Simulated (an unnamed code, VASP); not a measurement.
# MoSO (2H-MoOS, 1 layer) in two plane-wave programs, part 2 of 2

One calculation is typed for both programs; each brings its own data sets. How far apart do they land? Of the first pair: The structure shown is the start of the unnamed-code relaxation below; VASP solves that cell, so the two are compared at the walk's first step.

VASP 6.6.1 and the unnamed code.

So far: The starting structure; the unnamed code: relaxation, PBE; VASP: single point, PBE, start cell, pair 1.

**3. VASP: single point, PBE, start cell, pair 1 (continued)**

Level of this step: PBE, no spin polarisation; plane waves and PAW (S, Mo_sv, O) (VASP).

Numbers of over 12 decimals in the logs are rounded to 6 here.

From OUTCAR (step 3):

```text
ion  position               nearest neighbor table
   1  0.333  0.667  0.424-   2 2.46   2 2.46   2 2.46
   2  0.000  0.000  0.516-   3 2.07   3 2.07   3 2.07   1 2.46   1 2.46   1 2.46
   3  0.333  0.667  0.576-   2 2.07   2 2.07   2 2.07

  LATTYP: Found a hexagonal cell.
 ALAT       =     3.0038520000
 C/A-ratio  =     6.2792094950

 Subroutine GETGRP returns: Found  6 space group operations
 (whereof  6 operations were pure point group operations)

The static configuration has the point symmetry C_3v.

 Found     19 irreducible k-points:

   k-points           NKPTS =     19   k-points in BZ     NKDIM =     19   number of bands    NBANDS=     19

   dimension x,y,z NGX =    24 NGY =   24 NGZ =  140
   dimension x,y,z NGXF=    48 NGYF=   48 NGZF=  280

   ENCUT  =  520.0 eV  38.22 Ry    6.18 a.u.   5.59  5.59 35.07*2*pi/ulx,y,z

   NELECT =      26.0000    total number of electrons

 k-points in reciprocal lattice and weights: Automatic mesh
   0.00000000  0.00000000  0.00000000       0.007
   0.08333333  0.00000000  0.00000000       0.042
   0.16666667 -0.00000000  0.00000000       0.042
   0.25000000 -0.00000000  0.00000000       0.042
   0.33333333  0.00000000  0.00000000       0.042
   0.41666667  0.00000000  0.00000000       0.042
   0.50000000 -0.00000000  0.00000000       0.021
   0.08333333  0.08333333  0.00000000       0.042
   0.16666667  0.08333333  0.00000000       0.083
[...]
0.33333333  0.25000000  0.00000000       0.083
   0.33333333  0.33333333  0.00000000       0.014

 dipolmoment           0.000000      0.000000      0.074082 electrons x Angstroem

 average (electrostatic) potential at core
       1 -94.0216       2 -84.5234       3 -77.8946

 E-fermi :  -1.3002

 k-point     1 :       0.0000    0.0000    0.0000
  band No.  band energies     occupation
    ...
      9      -6.8981      2.00000
     10      -5.3814      2.00000
     11      -3.5923      2.00000
     12      -3.5923      2.00000
     13      -1.7785      1.99986
     14       0.3999      0.00000
     15       0.3999      0.00000
     16       0.5200      0.00000
     17       0.5200      0.00000
     18       2.3748      0.00000
    ...

 k-point     2 :       0.0833    0.0000    0.0000
  band No.  band energies     occupation
    ...
      9      -6.8408      2.00000
     10      -5.3275      2.00000
     11      -3.8300      2.00000
     12      -3.6849      2.00000
     13      -1.8963      1.99999
     14       0.1509      0.00000
     15       0.3206      0.00000
     16       0.4628      0.00000
     17       0.6852      0.00000
     18       2.5769      0.00000
    ...

 k-point     3 :       0.1667   -0.0000    0.0000
  band No.  band energies     occupation
    ...
      9      -6.7153      2.00000
     10      -5.3588      2.00000
     11      -4.3752      2.00000
     12      -3.8532      2.00000
     13      -2.3089      2.00000
     14      -0.2970      0.00000
     15       0.1457      0.00000
     16       0.5865      0.00000
     17       1.0708      0.00000
     18       3.0557      0.00000
    ...

  Total       -0.6948518     -0.6948517     -2.8385928      0.0000000      0.0000000      0.0000000
  in kB       -7.5532108     -7.5532100    -30.8562046      0.0000000      0.0000000      0.0000000
  external PRESSURE =     -15.3208751 kB  Pullay stress =       0.0000000 kB

  energy-cutoff  :      520.00
  volume of cell :      147.39
      direct lattice vectors                 reciprocal lattice vectors
     3.003852000  0.000000000  0.000000000     0.332905882  0.192203311  0.000000000
    -1.501926000  2.601412000  0.000000000     0.000000000  0.384406622  0.000000000
     0.000000000  0.000000000 18.861816000     0.000000000  0.000000000  0.053017164

 POSITION                                       TOTAL-FORCE (eV/Angst)
 -----------------------------------------------------------------------------------
     -0.00000      1.73427      8.00000         0.000000      0.000000      1.804168
      0.00000      0.00000      9.73903         0.000000     -0.000000     -2.101690
     -0.00000      1.73427     10.86182        -0.000000      0.000000      0.297522
 -----------------------------------------------------------------------------------
    total drift:                                0.000000     -0.000544      0.000196

  FREE ENERGIE OF THE ION-ELECTRON SYSTEM (eV)
  ---------------------------------------------------
  free  energy   TOTEN  =       -23.8408434827 eV

  energy  without entropy=      -23.8408416782  energy(sigma->0) =      -23.84084258

 vacuum level on the upper side and lower side of the slab         4.708         2.994

 total charge
# of ion       s       p       d       tot
------------------------------------------
    1        1.373   2.304   0.000   3.676
    2        2.281   6.228   3.817  12.325
    3        1.578   3.392   0.000   4.970
--------------------------------------------------
tot          5.232  11.923   3.817  20.972

[... 3 further parts left out ...]
```

This run has no spin polarisation, so a moment on Mo, if there is one, isn't seen.

**4. Side by side**

Known differences besides the potentials themselves: the cutoff is 420 eV in the unnamed code and 520 eV in VASP. Total energies have different zeros and are not compared.

Forces (eV/Å; atoms numbered as in POSCAR):

```
atom       unnamed x, y, z          VASP x, y, z
  S1   0.000, 0.000, 1.800   0.000, 0.000, 1.804
 Mo2  0.000, 0.000, -2.048  0.000, 0.000, -2.102
  O3   0.000, 0.000, 0.249   0.000, 0.000, 0.298
```

The forces differ by 24 meV/Å r.m.s., which is 2.6 % of the r.m.s. force of 0.929 eV/Å (both taken over all components). Where the cell holds vacuum, a pressure given here is an average over it and none of the material.

**5. The unnamed code: relaxation, PBE**

This run makes the geometry at which the two programs are then compared.

The structure compared here is the end of the unnamed-code relaxation.

This is the run of step 2 again, met here at its other cell.

**6. VASP: single point, PBE, cell relaxed in part, pair 2**

The same cell, functional, mesh and smearing now go to VASP, with its own data sets.

INCAR reads:

```
SYSTEM = MoSO
PREC = Accurate
ENCUT = 600
EDIFF = 1E-06
NELM = 120
ISMEAR = -1
SIGMA = 0.05
LREAL = .FALSE.
ALGO = Normal
GGA = PE
NBANDS = 19
LASPH = .TRUE.
LORBIT = 11
LWAVE = .FALSE.
LCHARG = .FALSE.
ISIF = 2
LDIPOL = .TRUE.
IDIPOL = 3
DIPOL = 0.5 0.5 0.506
LVHAR = .TRUE.
GGA_COMPAT = .FALSE.
EFERMI = MIDGAP
NELMDL = -8
```

POSCAR reads:

```
MoSO
1.0
    3.0001069087      0.0000000000      0.0000000000
   -1.5000534543      2.5981687970      0.0000000000
    0.0000000000      0.0000000000     18.8618158924
S Mo O
1 1 1
Direct
    0.3333333333      0.6666666667      0.4275805554
    0.0000000000      0.0000000000      0.5139304875
    0.3333333333      0.6666666667      0.5748247408
```

KPOINTS reads:

```
Automatic mesh
0
Gamma
12 12 1
0 0 0
```

PAW data sets: S, Mo_sv and O (PBE family, release 64).

Command:

```bash
$ mpirun -np 1 vasp_std
```

Log:

```text
[... set-up lines as in an earlier step ...]
 entering main loop
       N       E                     dE             d eps       ncg     rms          rms(c)
DAV:   1     0.218744424902E+03    0.21874E+03   -0.14854E+04   874   0.125E+03
DAV:   2    -0.123590496051E+02   -0.23110E+03   -0.22667E+03   965   0.299E+02
DAV:   3    -0.271069350783E+02   -0.14748E+02   -0.14629E+02   953   0.746E+01
DAV:   4    -0.272963136499E+02   -0.18938E+00   -0.18903E+00   904   0.879E+00
[...]
DAV:  26    -0.239539009475E+02   -0.23698E-05   -0.76120E-08   639   0.985E-04    0.162E-04
DAV:  27    -0.239539021428E+02   -0.11953E-05   -0.36898E-08   578   0.595E-04    0.162E-04
DAV:  28    -0.239539024577E+02   -0.31489E-06   -0.10876E-08   528   0.360E-04
   1 F= -.23953902E+02 E0= -.23953902E+02  d E =-.608361E-06
```

From OUTCAR (step 6):

```text
  Total        0.0366159      0.0366159     -0.0175853      0.0000000      0.0000000      0.0000000
  in kB        0.3990179      0.3990179     -0.1916337      0.0000000      0.0000000      0.0000000
  external PRESSURE =       0.2021340 kB  Pullay stress =       0.0000000 kB

 POSITION                                       TOTAL-FORCE (eV/Angst)
 -----------------------------------------------------------------------------------
     -0.00000      1.73211      8.06495         0.000000      0.000000      0.011408
      0.00000      0.00000      9.69366        -0.000000     -0.000000     -0.058590
     -0.00000      1.73211     10.84224         0.000000     -0.000000      0.047182
 -----------------------------------------------------------------------------------
    total drift:                                0.000000     -0.000000     -0.000190

  FREE ENERGIE OF THE ION-ELECTRON SYSTEM (eV)
  ---------------------------------------------------
  free  energy   TOTEN  =       -23.9539024577 eV

  energy  without entropy=      -23.9539018493  energy(sigma->0) =      -23.95390215

[... 1 part as in an earlier step ...]

[... 2 further parts left out ...]
[key lines of the parts left out:]
E-fermi :  -1.3884
```

**7. Comparison**

What differs besides the data sets and the points named for the pairs above, as far as they apply: the cutoff is 420 eV in the unnamed code and 600 eV in VASP; the unnamed code's pressure holds a Pulay correction, VASP's none. Total energies have different zeros and are not compared.

Compared:

```
              quantity  unnamed  VASP  difference
        pressure (GPa)    0.00   0.02       -0.02
gap on the k mesh (eV)   1.087  1.085      +0.001
```

Forces (eV/Å; atoms numbered as in POSCAR):

```
atom       unnamed x, y, z          VASP x, y, z
  S1   0.000, 0.000, 0.000   0.000, 0.000, 0.011
 Mo2  0.000, 0.000, -0.002  0.000, 0.000, -0.059
  O3   0.000, 0.000, 0.001   0.000, 0.000, 0.047
```

The forces differ by 25 meV/Å r.m.s., where the r.m.s. force is 0.001 eV/Å in the unnamed code and 0.025 eV/Å in VASP: the atoms lie near their places of rest in the unnamed code, so a percentage would say little (all taken over all components). A gap on the mesh is an upper bound, since the band edges may lie between its points. Where the cell holds vacuum, a pressure given here is an average over it and none of the material.

**8. Outcome**

| Property | Result |
| --- | --- |
| r.m.s. force difference (single point, PBE, start cell, pair 1) | 2.6 % of the r.m.s. force |
| r.m.s. force difference (single point, PBE, cell relaxed in part, pair 2) | 25 meV/Å |

What this shows: The r.m.s. force difference is 25 meV/Å (single point, PBE, cell relaxed in part, pair 2), beyond the 12 meV/Å picked in this series as the mark of a large difference. What causes the difference of the single point, PBE, cell relaxed in part, pair 2 pair stays open here. How closely two codes agree says nothing of how well the functional describes the real material.

[Lines on the potential files, build, host, timing and source positions are cut from VASP's logs without a mark.]

[Logs are printed without paths, hosts, clocks, repeated set-up lines and the standing remarks that a program may print on its own settings, such as how far it seeks lower states.]

[Hosts, paths, dates, database ids (printed as entryN), source tags and the programs' standing remarks are cut or masked in the printed files.]

[VASP runs that did not converge can be left out without a line of their own.]
